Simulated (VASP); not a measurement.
LuScO3 in VASP 6.6.1, single-point calculation

INCAR

```
EDIFF = 1E-7
IBRION = -1
SIGMA = 0.02
LCHARG = .FALSE.
LREAL = .FALSE.
LASPH = .TRUE.
NSW = 0
ISMEAR = -1
NBANDS = 27
LWAVE = .FALSE.
NELM = 120
PREC = Accurate
ENCUT = 520
ISIF = 2
GGA = PE
```

KPOINTS

```
KPOINTS created by Atomic Simulation Environment
0
Gamma
5 5 5
0 0 0
```

POSCAR

```
Lu Sc O
 1.0000000000000000
     3.9061131007999998    0.0000000000000000    0.0000000000000000
     0.0000000000000000    3.9061131007999998    0.0000000000000000
     0.0000000000000000    0.0000000000000000    3.9892086330000001
 Lu  Sc  O
   1   1   3
Cartesian
  0.0000000000000000  0.0000000000000000  0.0000000000000000
  1.9530565503999997  1.9530565503999997  1.9946043165000000
  1.9530565503999997  1.9530565503999997  0.0000000000000000
  1.9530565503999997  0.0000000000000000  1.9946043165000000
  0.0000000000000000  1.9530565503999997  1.9946043165000000
```

The recommended PBE PAW datasets give the neutral cell 38 valence electrons.

Command

```
mpirun -np 1 vasp_std
```

Problem. Predict the outcome of this run.

Solution. It converged. Results: gap between bands v and c on the k mesh 2.34 eV; least direct gap on the k mesh 2.34 eV; pressure 8.3 GPa. Band v is the last that the valence electrons fill when counted band by band, and c is the next.

OSZICAR

```
N       E                     dE             d eps       ncg     rms          rms(c)
DAV:   1     0.394508367020E+03    0.39451E+03   -0.19065E+04  1472   0.165E+03
DAV:   2    -0.162124390427E+01   -0.39613E+03   -0.38393E+03  1601   0.678E+02
DAV:   3    -0.473593153387E+02   -0.45738E+02   -0.43428E+02  1689   0.206E+02
DAV:   4    -0.490498884885E+02   -0.16906E+01   -0.16790E+01  1664   0.309E+01
DAV:   5    -0.490899623787E+02   -0.40074E-01   -0.39950E-01  1586   0.474E+00    0.263E+01
DAV:   6    -0.404755929058E+02    0.86144E+01   -0.41531E+01  1672   0.535E+01    0.152E+01
DAV:   7    -0.402360151448E+02    0.23958E+00   -0.20988E+00  1816   0.142E+01    0.105E+01
DAV:   8    -0.401447609254E+02    0.91254E-01   -0.63188E-01  1632   0.937E+00    0.202E+00
DAV:   9    -0.401260318196E+02    0.18729E-01   -0.83837E-02  1680   0.269E+00    0.784E-01
DAV:  10    -0.401264470995E+02   -0.41528E-03   -0.42579E-03  1536   0.793E-01    0.172E-01
DAV:  11    -0.401263604857E+02    0.86614E-04   -0.67825E-04  1584   0.299E-01    0.511E-02
DAV:  12    -0.401263651109E+02   -0.46252E-05   -0.82393E-05  1600   0.946E-02    0.185E-02
DAV:  13    -0.401263649898E+02    0.12105E-06   -0.15887E-05  1538   0.325E-02    0.119E-02
DAV:  14    -0.401263653571E+02   -0.36729E-06   -0.42280E-06  1544   0.226E-02    0.252E-03
DAV:  15    -0.401263654546E+02   -0.97503E-07   -0.33658E-07  1250   0.589E-03
   1 F= -.40126365E+02 E0= -.40126365E+02  d E =-.123507E-12
```

Standard output (part)

```
POSCAR found type information on POSCAR LuScO
 POSCAR found :  3 types and       5 ions
 LDA part: xc-table for (Slater+PW92), standard interpolation
 POSCAR, INCAR and KPOINTS ok, starting setup
 WAVECAR not read
 entering main loop
```

On sound settings PBE gives a gap of 2.34 eV on its mesh and a pressure of 8.3 GPa for the intended cell.

The VASP run behind this (5 atoms in its input) took 36 s of wall time on one MPI rank of Intel Xeon Platinum 8488C. The host was shared with other jobs, which can slow a run.
